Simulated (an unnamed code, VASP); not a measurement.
One calculation of Te3W2Se (an interface model), two programs

File INCAR:

```
ALGO     = Normal         # electronic algorithm
DIPOL    = 0.5 0.5 0.501
EDIFF    = 1E-7           # SCF threshold, eV
ENCUT    = 520            # plane-wave cutoff, eV
GGA      = PS             # functional
GGA_COMPAT= F            
IDIPOL   = 3            
ISIF     = 2              # what is computed and relaxed
ISMEAR   = 0              # smearing method
LASPH    = T              # aspherical terms in the spheres
LCHARG   = F              # write CHGCAR
LDIPOL   = T            
LMAXMIX  = 4              # l up to which the mixer works
LORBIT   = 11             # projections on sites
LORBMOM  = T            
LREAL    = F              # projectors in reciprocal space
LSORBIT  = T              # spin-orbit coupling
LWAVE    = F              # write WAVECAR
MAGMOM   = 0 0 0 0 0 0 0 0 0 0 0 0 0 0 0 0 0 0 # initial moments
NBANDS   = 68             # bands
NELM     = 150            # most SCF steps
PREC     = Accurate       # precision mode
SIGMA    = 0.04           # smearing width, eV
```

Contents of KPOINTS:

```
k-points
0
Gamma
  12 12 1
```

Contents of POSCAR:

```
Te3W2Se
1.0
    3.4112733953      0.0000000000      0.0000000000
   -1.7056366976      2.9542494195      0.0000000000
    0.0000000000      0.0000000000     25.3200000000
Te W Se
3 2 1
Direct
    0.6666666667      0.3333333333      0.2968080505
    0.6666666667      0.3333333333      0.4422085342
    0.0000000000      0.0000000000      0.7025743165
    0.3333333333      0.6666666667      0.3695732991
    0.3333333333      0.6666666667      0.6294353862
    0.0000000000      0.0000000000      0.5661144735
```

Input for the unnamed code:

```yaml
crystal:
  lattice:
    - [3.4112733953, 0.0, 0.0]
    - [-1.7056366976, 2.9542494195, 0.0]
    - [0.0, 0.0, 25.32]
  atoms:
    - { symbol: Te, position: [0.6666666667, 0.3333333333, 0.2968080505] }
    - { symbol: W, position: [0.3333333333, 0.6666666667, 0.3695732991] }
    - { symbol: Te, position: [0.6666666667, 0.3333333333, 0.4422085342] }
    - { symbol: Se, position: [0.0, 0.0, 0.5661144735] }
    - { symbol: W, position: [0.3333333333, 0.6666666667, 0.6294353862] }
    - { symbol: Te, position: [0.0, 0.0, 0.7025743165] }
basis:
  ecutwfc: 420
kpoints:
  mp_grid: { grid: [12, 12, 1] }
hamiltonian:
  xc: pbesol
  pseudopotentials: { kind: paw_fr, paw: { folder: soft_1 } }
scf:
  occupations: { method: gaussian, width: 0.04 }
  n_extra_bands: 16
  max_iter: 160
output:
  forces: true
  eigenvalues: true
  write_density: true
  write_potential: true
  elf: true
  volumetric_format: npy
magnetization:
  noncollinear: true
  spin_orbit: true
efield:
  axis: 3
  dipole_correction: true
```

Alike in both runs: task single point; functional PBEsol; k mesh 12 × 12 × 1; occupations gaussian, width 0.04 eV; non-collinear spin, spin-orbit coupling.

|  | VASP | unnamed code |
| --- | --- | --- |
| version | VASP 6.6.1 | unnamed code |
| potentials or method | VASP PAW PBE potentials, release 64 (Te, W_sv, Se) | plane waves, PAW |
| plane-wave cutoff (eV) | 520 | 420 |
| valence electrons in the cell | 52 | 92 |

```csv
,VASP,unnamed code,unnamed code less VASP
gap on the k mesh at the Fermi level (eV),0.58,0.58,+0.006
least direct gap on the mesh (eV),0.58,0.58,+0.006
rms of the force components (eV/Å),0.057,0.034,-0.0227
net moment per atom (μB),0.00,0.00,0.000
```

With one functional, cell and mesh, what is left measures potentials, basis and numerics. The two sets of potentials don't hold the same shells in valence. The unnamed code warned: «pseudo_functional_mismatch».

Caveats: the PAW data sets were made with another functional, which shifts forces and pressure a little (VASP).

Run times:

- unnamed code: 82 s of wall time on 2 threads of an Intel Xeon 6975P-C (Granite Rapids), started by `dft run input.yaml --threads 2 --pin off --max-ram 5120MiB --backend cpu --events-out ev --progress --plain --runs-dir out`.

Each run was timed once on a host shared with other jobs, which can slow it. A time includes anything else that the run computed. The unnamed code was a development build.
